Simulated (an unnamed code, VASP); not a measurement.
# HfO2: VASP beside the unnamed code

Wanted: the spread between two codes on one cell, functional and k mesh. Of the first pair: The structure shown is frame 165 of the unnamed code's trajectory.

Main program and level: unnamed code; plane waves, with VASP 6.6.1 beside it; LDA.

### 1. The structure

The cell holds 36 atoms: 12 Hf and 24 O. Cell: a = 7.933 Å, b = 7.933 Å, c = 7.933 Å, α = 90.0°, β = 90.0°, γ = 90.0°. Kind glass; density_g_cm3 8.4; melt_temperature_k 3500; route random start, relaxed, short melt, two cooling runs, relaxed.

### 2. The unnamed code: dynamics, LDA

The unnamed code runs on its PAW soft_1 files.

One frame of this run of dynamics is then solved in both programs, so the motion causes no difference.

Input file input.yaml:

```yaml
crystal:
  lattice:
    - [7.9334639044, 0.0, 0.0]
    - [0.0, 7.9334639044, 0.0]
    - [0.0, 0.0, 7.9334639044]
  atoms:
    - { symbol: Hf, position: [0.85422422, 0.79150874, 0.4374407] }
    - { symbol: Hf, position: [0.16878567, -0.01657523, 0.43634988] }
    - { symbol: Hf, position: [0.34195303, 0.93644013, 0.81129908] }
    - { symbol: Hf, position: [0.96508197, 1.08128456, 0.04130302] }
    - { symbol: Hf, position: [0.82232932, 0.43115253, 0.29527871] }
    - { symbol: Hf, position: [0.26268929, 0.39212279, 0.81652656] }
    - { symbol: Hf, position: [0.45793288, 0.62103427, 0.13617255] }
    - { symbol: Hf, position: [0.73024811, 0.15738346, 0.57602304] }
    - { symbol: Hf, position: [0.70311734, 0.36488236, 0.90690776] }
    - { symbol: Hf, position: [0.9125454, 0.69614636, 1.00595239] }
    - { symbol: Hf, position: [0.41144953, 0.16642819, 0.14461073] }
    - { symbol: Hf, position: [0.32458495, 0.36267033, 0.44249713] }
    - { symbol: O, position: [0.45221583, 0.87586533, 1.01889441] }
    - { symbol: O, position: [0.11110657, 0.62170498, 0.86846756] }
    - { symbol: O, position: [0.40412108, 0.62092764, 0.37805479] }
    - { symbol: O, position: [0.25192753, 0.51303756, 0.61591003] }
    - { symbol: O, position: [-0.14797698, 0.17245166, 0.82685496] }
    - { symbol: O, position: [0.6799673, -0.07631496, 0.58234575] }
    - { symbol: O, position: [0.43671012, 0.767478, 0.49081146] }
    - { symbol: O, position: [0.94299112, 0.36034865, 0.51647931] }
    - { symbol: O, position: [0.97473854, 0.62298046, 0.23636586] }
    - { symbol: O, position: [0.53823312, 0.26482493, 0.7544804] }
    - { symbol: O, position: [0.55527498, 0.25472908, 0.4102464] }
    - { symbol: O, position: [0.22521701, 0.13021777, -0.03693154] }
    - { symbol: O, position: [0.41657415, 0.55014456, 0.90101198] }
    - { symbol: O, position: [0.06138668, 0.9208835, 0.20836308] }
    - { symbol: O, position: [0.26682431, 0.1394275, 0.62711976] }
    - { symbol: O, position: [0.80290401, 0.56430294, 0.82021877] }
    - { symbol: O, position: [0.5621155, 0.36533008, 0.11763399] }
    - { symbol: O, position: [0.06520002, 0.33882476, 0.37783206] }
    - { symbol: O, position: [-0.05894752, 0.05613916, 0.47880901] }
    - { symbol: O, position: [0.70053108, 0.62475762, 0.12634834] }
    - { symbol: O, position: [0.8044931, 0.17778968, 0.1917518] }
    - { symbol: O, position: [0.08007814, 0.77401272, 0.52605017] }
    - { symbol: O, position: [0.13306331, 0.80238709, 0.85363469] }
    - { symbol: O, position: [0.73300693, 0.58258701, 0.46647606] }
kpoints:
  mp_grid: { grid: [1, 1, 1] }
scf:
  occupations: { method: fermi_dirac, width: 0.1 }
  n_extra_bands: 24
hamiltonian:
  xc: lda
  pseudopotentials: { kind: paw, paw: { folder: soft_1 }, xc_functional: pbe }
output:
  forces: true
basis:
  ecutwfc: 320
md:
  timestep: 1.5
  n_steps: 495
  ensemble: nvt_langevin
  temperature: 3500
  seed: 1
```

The run is started by

```
dft run input.yaml --threads 8 --pin off --max-ram 23552MiB --backend cpu --events-out ev --progress --plain --runs-dir out
```

Numbers of over 12 decimals in the logs are rounded to 6 here.

Output:

```text
Warning: md: disabling space-group detection — thermal motion breaks the input geometry's symmetry, so no spatial operation reduces the k-mesh or symmetrises the density; time reversal is kept, so that k and −k are solved as one point where they differ and the mesh holds both, and exact exchange and, on two spinor components, a DFT+U term hold to it where the run has them: on two components no moment then forms, and  [...]
Warning: basis.ecutwfc = 320 eV is below the records' recommended 420 eV, and the density's cutoff is lower with it unless basis.ecutrho_ratio is high enough to keep the records' density cutoff: compare with a run at a higher cutoff
scf.n_extra_bands = 24 over 228 filled bands (N_el = 456.0): the run solves 252 bands
Engine: dft, aarch64-unknown-linux-gnu
Pseudopotentials: kind: paw
Pseudopotential: Hf, paw, valence charge 26, recommended cutoff 420 eV (normal), soft_1/Hf.paw
Pseudopotential: O, paw, valence charge 6, recommended cutoff 420 eV (normal), soft_1/O.paw
Functional definition: SPW92
  exchange = slater_x
  correlation = pw_c
Crystal: 36 atoms, lattice volume = 499.331 Å³
Basis set: ecut = 320 eV, 6451 PW (Γ)
Bands: 252, of which v1, the nominal top of the filled ones, is band 228 counted from 1 (227 counted from 0)
Symmetry: 1 space group operations
k-points: 1
Non-local potential: Hf, projectors of the file, l = 0: 3, l = 1: 2, l = 2: 2, l = 3: 3
Non-local potential: O, projectors of the file, l = 0: 2, l = 1: 2, l = 2: 1
PAW form: soft (Blöchl's): semilocal exchange-correlation on the pseudo side does not see the compensation charge
PAW frozen core: Hf, regenerated for the run's functional, and the local potential with it (the file was generated under x = pbe(κ = 0.804, μ = 0.219515), c = pbe(β = 0.066725))
PAW frozen core: O, regenerated for the run's functional, and the local potential with it (the file was generated under x = pbe(κ = 0.804, μ = 0.219515), c = pbe(β = 0.066725))
PAW one-centre angular grid: Hf, 590 points (default); XC on 64 Gauss nodes
PAW one-centre angular grid: O, 110 points (default); XC on 64 Gauss nodes
Initial density: superposition of atomic densities (chi_scale 0.1, normalization cell, long waves kept (reshape's long-wave potential 0.91 eV rms))
Initial wavefunctions: pseudopotential atomic-orbital guess
Functional: x = slater, c = lda
SCF iter   1: F=—  HF=-199148.790731 eV  |F-HF|=—  |Δ(HF+E_count)|=         —  Δρ=2.28e-1  dr2=6.99e2  ethr=3.10e-3  ⟨swp⟩=6.0  Hψ=830  notcnv=0
preconditioner: auto → LDOS  [insulator: Δε(μ)=0.256 eV  Ē_g=16.630 eV  σ=0.100 eV  W_gap=0.56  n_scr=170 (ndim 8)  ℏωp=33.8 eV  f_vac=0.078  D(μ)=9.02/eV (n_scr^D=56)  ε∞_Penn≈5.1  β→1.0]
SCF iter   2: F=—  HF=-199277.278411 eV  |F-HF|=—  |Δ(HF+E_count)|=    1.28e2  Δρ=3.66e-1  dr2=1.04e3  ethr=3.10e-3  ⟨swp⟩=11.0  Hψ=2059  notcnv=0
SCF iter   3: F=—  HF=-199150.965557 eV  |F-HF|=—  |Δ(HF+E_count)|=    1.26e2  Δρ=1.96e-1  dr2=3.25e2  ethr=3.10e-3  ⟨swp⟩=13.0  Hψ=1448  notcnv=0  defer=5
SCF iter   4: F=—  HF=-199088.345433 eV  |F-HF|=—  |Δ(HF+E_count)|=    6.26e1  Δρ=6.74e-2  dr2=5.12e1  ethr=3.10e-3  ⟨swp⟩=7.0  Hψ=673  notcnv=0  defer=8
SCF iter   5: F=—  HF=-199079.395087 eV  |F-HF|=—  |Δ(HF+E_count)|=    8.95e0  Δρ=4.36e-2  dr2=1.52e1  ethr=3.10e-3  ⟨swp⟩=12.0  Hψ=592  notcnv=0  defer=4
SCF iter   6: F=—  HF=-199077.126063 eV  |F-HF|=—  |Δ(HF+E_count)|=    2.27e0  Δρ=3.66e-2  dr2=1.16e1  ethr=3.10e-3  ⟨swp⟩=10.0  Hψ=660  notcnv=0  defer=2
SCF iter   7: F=—  HF=-199075.575954 eV  |F-HF|=—  |Δ(HF+E_count)|=    1.55e0  Δρ=1.62e-2  dr2=3.35e0  ethr=2.54e-3  ⟨swp⟩=5.0  Hψ=529  notcnv=0  defer=6
SCF iter   8: F=—  HF=-199075.170281 eV  |F-HF|=—  |Δ(HF+E_count)|=   4.06e-1  Δρ=7.20e-3  dr2=2.68e-1  ethr=7.34e-4  ⟨swp⟩=9.0  Hψ=451  notcnv=0  defer=2
SCF iter   9: F=—  HF=-199075.149851 eV  |F-HF|=—  |Δ(HF+E_count)|=   2.04e-2  Δρ=4.29e-3  dr2=1.73e-1  ethr=5.88e-5  ⟨swp⟩=3.0  Hψ=507  notcnv=0  defer=1
SCF iter  10: F=—  HF=-199075.118631 eV  |F-HF|=—  |Δ(HF+E_count)|=   3.12e-2  Δρ=1.81e-3  dr2=1.36e-2  ethr=3.79e-5  ⟨swp⟩=3.0  Hψ=487  notcnv=0  defer=1
SCF iter  11: F=—  HF=-199075.117413 eV  |F-HF|=—  |Δ(HF+E_count)|=   1.22e-3  Δρ=1.01e-3  dr2=1.19e-2  ethr=2.98e-6  ⟨swp⟩=4.0  Hψ=494  notcnv=0  defer=1
SCF iter  12: F=—  HF=-199075.115605 eV  |F-HF|=—  |Δ(HF+E_count)|=   1.81e-3  Δρ=3.58e-4  dr2=7.31e-4  ethr=2.60e-6  ⟨swp⟩=3.0  Hψ=325  notcnv=0  defer=1
[...]
SCF iter   4: F=—  HF=-199084.110564 eV  |F-HF|=—  |Δ(HF+E_count)|=   7.56e-4  Δρ=7.82e-4  dr2=3.08e-3  ethr=2.05e-6  ⟨swp⟩=2.0  Hψ=454  notcnv=0
SCF iter   5: F=—  HF=-199084.110302 eV  |F-HF|=—  |Δ(HF+E_count)|=   2.62e-4  Δρ=5.62e-4  dr2=1.62e-3  ethr=6.76e-7  ⟨swp⟩=2.0  Hψ=423  notcnv=0
SCF iter   6: F=—  HF=-199084.110159 eV  |F-HF|=—  |Δ(HF+E_count)|=   1.43e-4  Δρ=4.25e-4  dr2=9.89e-4  ethr=3.55e-7  ⟨swp⟩=2.0  Hψ=419  notcnv=0
SCF iter   7: F=—  HF=-199084.110106 eV  |F-HF|=—  |Δ(HF+E_count)|=   5.29e-5  Δρ=2.50e-4  dr2=3.86e-4  ethr=2.17e-7  ⟨swp⟩=2.0  Hψ=420  notcnv=0
SCF iter   8: F=—  HF=-199084.110075 eV  |F-HF|=—  |Δ(HF+E_count)|=   3.08e-5  Δρ=1.44e-4  dr2=1.28e-4  ethr=8.47e-8  ⟨swp⟩=2.0  Hψ=420  notcnv=0
SCF iter   9: F=—  HF=-199084.109984 eV  |F-HF|=—  |Δ(HF+E_count)|=   9.13e-5  Δρ=8.33e-5  dr2=4.45e-5  ethr=2.81e-8  ⟨swp⟩=2.0  Hψ=425  notcnv=0
SCF iter  10: F=—  HF=-199084.110003 eV  |F-HF|=—  |Δ(HF+E_count)|=   1.92e-5  Δρ=5.32e-5  dr2=1.87e-5  ethr=9.77e-9  ⟨swp⟩=2.0  Hψ=305  notcnv=0
SCF iter  11: F=—  HF=-199084.110026 eV  |F-HF|=—  |Δ(HF+E_count)|=   2.31e-5  Δρ=3.05e-5  dr2=6.39e-6  ethr=4.09e-9  ⟨swp⟩=2.0  Hψ=419  notcnv=0
SCF iter  12: F=—  HF=-199084.110025 eV  |F-HF|=—  |Δ(HF+E_count)|=   9.06e-7  Δρ=1.53e-5  dr2=1.67e-6  ethr=1.40e-9  ⟨swp⟩=2.0  Hψ=419  notcnv=0
SCF iter  13: F=—  HF=-199084.110025 eV  |F-HF|=—  |Δ(HF+E_count)|=   1.53e-7  Δρ=9.24e-6  dr2=5.57e-7  ethr=3.65e-10  ⟨swp⟩=2.0  Hψ=311  notcnv=0
SCF iter  14: F=—  HF=-199084.110025 eV  |F-HF|=—  |Δ(HF+E_count)|=   5.15e-8  Δρ=5.61e-6  dr2=1.89e-7  ethr=1.22e-10  ⟨swp⟩=2.0  Hψ=411  notcnv=0
SCF iter  15: F=-199084.110025 eV  HF=-199084.110025 eV  |F-HF|=1.55e-8  |Δ(HF+E_count)|=   2.24e-8  Δρ=2.73e-6  dr2=2.68e-8  ethr=7.89e-12  ⟨swp⟩=2.0  Hψ=894  notcnv=0
SCF 51 converged in 15 iterations: F = -199084.110025 eV  dr2 = 2.68e-8
md step    50: t =    75.00 fs  T =  3998.7 K  F+E_penalty+E_count = -199084.11002483 eV  E_kin = 18.607315 eV  (15 SCF iters)
[...]
md step    51: t =    76.50 fs  T =  4061.2 K  F+E_penalty+E_count = -199083.90456949 eV  E_kin = 18.898417 eV  (13 SCF iters)
[...]
md step    52: t =    78.00 fs  T =  4165.2 K  F+E_penalty+E_count = -199083.56561910 eV  E_kin = 19.382047 eV  (12 SCF iters)
[...]
md step    53: t =    79.50 fs  T =  4097.1 K  F+E_penalty+E_count = -199083.24356111 eV  E_kin = 19.065125 eV  (13 SCF iters)
SCF iter   1: F=—  HF=-199083.002658 eV  |F-HF|=—  |Δ(HF+E_count)|=         —  Δρ=2.15e-3  dr2=1.88e-2  ethr=6.50e-5  ⟨swp⟩=4.0  Hψ=570  notcnv=0  defer=9
preconditioner: auto → LDOS  [metal: Δε(μ)=0.125 eV  Ē_g=15.863 eV  σ=0.100 eV  W_gap=0.30  n_scr=170 (ndim 8)  ℏωp=34.5 eV  f_vac=0.142  D(μ)=10.75/eV (n_scr^D=80)  β→1.0]
SCF iter   2: F=—  HF=-199083.001406 eV  |F-HF|=—  |Δ(HF+E_count)|=   1.25e-3  Δρ=9.11e-4  dr2=4.80e-3  ethr=4.12e-6  ⟨swp⟩=2.0  Hψ=461  notcnv=0  defer=9
SCF iter   3: F=—  HF=-199083.001214 eV  |F-HF|=—  |Δ(HF+E_count)|=   1.91e-4  Δρ=5.10e-4  dr2=1.09e-3  ethr=1.05e-6  ⟨swp⟩=2.0  Hψ=439  notcnv=0  defer=9
SCF iter   4: F=—  HF=-199083.0
```

It took 10 min on 8 threads of Arm Neoverse V2, shared host; peak memory 0.57 GiB.

The column dr2 measures how far the density is from self-consistency, as an energy; F and HF (Harris–Foulkes) agree once it is small.

### 3. VASP: single point, LDA, pair 1

The same cell, functional (in two slightly different forms), mesh and smearing now go to VASP, with its own data sets.

Lines of VASP's logs that name or quote its potential files are left out.

Input file INCAR:

```
SYSTEM = HfO2
PREC = Accurate
ENCUT = 520
EDIFF = 1E-06
NELM = 120
ISMEAR = -1
SIGMA = 0.1
LREAL = Auto
ALGO = Normal
GGA = PW92
NBANDS = 160
LASPH = .TRUE.
LORBIT = 11
LWAVE = .FALSE.
LCHARG = .FALSE.
ISIF = 2
GGA_COMPAT = .FALSE.
EFERMI = MIDGAP
```

Input file POSCAR:

```
HfO2
1.0
    7.9334639044      0.0000000000      0.0000000000
    0.0000000000      7.9334639044      0.0000000000
    0.0000000000      0.0000000000      7.9334639044
Hf O
12 24
Direct
    0.6988620692      0.7409791071      0.5564515139
    0.1064279122      0.9244183868      0.4205221124
    0.2796914471      0.8840683067      0.7864065527
    0.9577588165      0.1000269372      0.9735106881
    0.8536915377      0.4089968820      0.2579173517
    0.2762596549      0.3920903955      0.8785189022
    0.5288427666      0.7142547150      0.1777571584
    0.6508221456      0.1072970156      0.5423511157
    0.6449994683      0.3876979888      0.8637306582
    0.9906105447      0.6195784161      0.9443710957
    0.4704032242      0.0982370386      0.1613534788
    0.2621258539      0.3654392375      0.4705881372
    0.4399219612      0.9084624430      0.0195405308
    0.9688219417      0.3368829848      0.9609250249
    0.4100677887      0.5337561311      0.2974739696
    0.1480688655      0.4543383626      0.6681984142
    0.7753350842      0.1676887947      0.7871730527
    0.4953217217      0.8379682550      0.6932210276
    0.5630438424      0.9329184691      0.3256180442
    0.7196634495      0.3599730250      0.4538616477
    0.0049310233      0.6166780437      0.1872601953
    0.4938560315      0.3623980691      0.6809251375
    0.4834301947      0.2311869093      0.4109356316
    0.1980229593      0.1419049754      0.9138039817
    0.2987756708      0.6431284066      0.9273945264
    0.2375258806      0.1055711737      0.2544555599
    0.2696074534      0.0546922511      0.5854169195
    0.7788998695      0.5902349915      0.7938625644
    0.4412072762      0.3357946834      0.0185888537
    0.0730848476      0.3071185587      0.3230300195
    0.8648437791      0.9731525847      0.5094490942
    0.7122952935      0.5438490742      0.0670049056
    0.7345617337      0.1495403539      0.1361363728
    0.0949681008      0.7149965095      0.4953939474
    0.0405060140      0.8854634098      0.8673878249
    0.7519364898      0.6486667189      0.3340940391
```

Input file KPOINTS:

```
Automatic mesh
0
Gamma
1 1 1
0 0 0
```

The projector-augmented-wave data sets are Hf_pv and O (LDA family, release 64).

The run is started by

```
mpirun -np 4 vasp_gam
```

Output:

```text
[banner, memory and clock lines left out]
running    4 mpi-ranks, on    1 nodes
[...]
|                                                                             |
|               ----> ADVICE to this user running VASP <----                  |
|                                                                             |
|     You enforced a specific xc type in the INCAR file but a different       |
|     [... a line on the potential file left out ...]
|     I HOPE YOU KNOW WHAT YOU ARE DOING!                                     |
|                                                                             |

 LDA part: xc-table for (Slater(with rela. corr.)+PW92), standard interpolation
 POSCAR, INCAR and KPOINTS ok, starting setup
[...]
entering main loop
       N       E                     dE             d eps       ncg     rms          rms(c)
DAV:   1     0.237984588915E+04    0.23798E+04   -0.16864E+05   320   0.170E+03
DAV:   2    -0.233941597192E+03   -0.26138E+04   -0.25069E+04   400   0.458E+02
DAV:   3    -0.437334595961E+03   -0.20339E+03   -0.20201E+03   376   0.114E+02
DAV:   4    -0.442035673613E+03   -0.47011E+01   -0.46847E+01   384   0.186E+01
[...]
DAV:  15    -0.368633045777E+03    0.38486E-05   -0.12984E-04   408   0.324E-02    0.565E-02
DAV:  16    -0.368633042210E+03    0.35670E-05   -0.25822E-05   424   0.181E-02    0.212E-02
DAV:  17    -0.368633042367E+03   -0.15695E-06   -0.71154E-06   320   0.775E-03
   1 F= -.36863304E+03 E0= -.36862005E+03  d E =-.259925E-01
```

OUTCAR, selected parts (step 3):

```text
  Total      -27.1362851    -31.3447136    -23.8853765    -10.1381028      5.9679724      3.8465190
  in kB      -87.0707782   -100.5741424    -76.6397578    -32.5295998     19.1491206     12.3421242
  external PRESSURE =     -88.0948928 kB  Pullay stress =       0.0000000 kB

 POSITION                                       TOTAL-FORCE (eV/Angst)
 -----------------------------------------------------------------------------------
      5.54440      5.87853      4.41459         2.309946     -1.616905      0.017832
      0.84434      7.33384      3.33620         0.420172      5.247581     -0.216331
      2.21892      7.01372      6.23893         0.490346      2.713148      2.257201
      7.59834      0.79356      7.72331        -1.910283      0.421422     -0.088613
      6.77273      3.24476      2.04618        -0.443517     -0.116416      0.485583
      2.19170      3.11063      6.96970        -5.160404     -0.914460     -4.057353
      4.19555      5.66651      1.41023         0.950918     -3.757169      0.914254
      5.16327      0.85124      4.30272        -0.680662      5.054628     -0.425758
      5.11708      3.07579      6.85238         4.263551     -1.988736      1.266675
      7.85897      4.91540      7.49213        -1.248288      0.168729      1.386753
      3.73193      0.77936      1.28009        -0.839515      3.965437      1.895880
      2.07957      2.89920      3.73339         1.550631     -0.512852     -2.928086
      3.49010      7.20725      0.15502         0.001096     -1.622092     -1.295754
      7.68611      2.67265      7.62346         1.179351      5.202353      0.383353
[...]
-----------------------------------------------------------------------------------
    total drift:                                0.004821      0.006480      0.016107

  FREE ENERGIE OF THE ION-ELECTRON SYSTEM (eV)
  ---------------------------------------------------
  free  energy   TOTEN  =      -368.6330423674 eV

  energy  without entropy=     -368.6070499109  energy(sigma->0) =     -368.62004614

[... 3 further parts left out ...]
[key lines of the parts left out:]
E-fermi :   3.3918
```

Harder data sets than Hf_pv exist (the GW ones), and pressures, volumes and forces can shift noticeably with them.

### 4. Side by side

Known differences besides the potentials themselves: the data sets hold 456 valence electrons in the unnamed code (on its PAW soft_1 files) and 264 in VASP; the cutoff is 320 eV in the unnamed code and 520 eV in VASP (PREC = Accurate, projectors in real space); VASP's log shows a relativistic correction to its local exchange, the unnamed code's none; the unnamed code's log warns that its cutoff lies below the recommended one. Total energies have different zeros and are not compared.

Forces on 8 of the 36 atoms, those with the largest forces and the largest differences (eV/Å; atoms numbered as in POSCAR):

```csv
atom,"unnamed code x, y, z","VASP x, y, z"
Hf2,"0.506, 6.785, -0.790","0.420, 5.248, -0.216"
Hf6,"-6.270, -0.525, -4.943","-5.160, -0.914, -4.057"
Hf8,"-0.582, 4.948, -0.250","-0.681, 5.055, -0.426"
Hf9,"4.547, -2.043, 1.664","4.264, -1.989, 1.267"
O14,"1.188, 5.708, 0.311","1.179, 5.202, 0.383"
O18,"4.578, -1.050, -3.222","4.137, -0.947, -3.054"
O29,"6.881, -2.300, 4.147","5.729, -1.886, 3.079"
O34,"0.912, -3.077, 1.990","0.978, -1.468, 1.457"
```

The forces differ by 357 meV/Å r.m.s., which is 17.2 % of the r.m.s. force of 2.073 eV/Å (both taken over all components).

### 5. The unnamed code: dynamics, LDA

One frame of this run of dynamics is then solved in both programs, so the motion causes no difference.

The structure compared here is frame 330 of the unnamed code's trajectory.

This is the run of step 2 again, met here at its other cell.

(Part 1 of 2 ends here.)

[Lines on the potential files, build, host, timing and source positions are cut from VASP's logs without a mark.]

[Logs are printed without paths, hosts, clocks, repeated set-up lines and the standing remarks that a program may print on its own settings, such as how far it seeks lower states.]

[Hosts, paths, dates, database ids (printed as entryN), source tags and the programs' standing remarks are cut or masked in the printed files.]

[VASP runs that did not converge can be left out without a line of their own.]
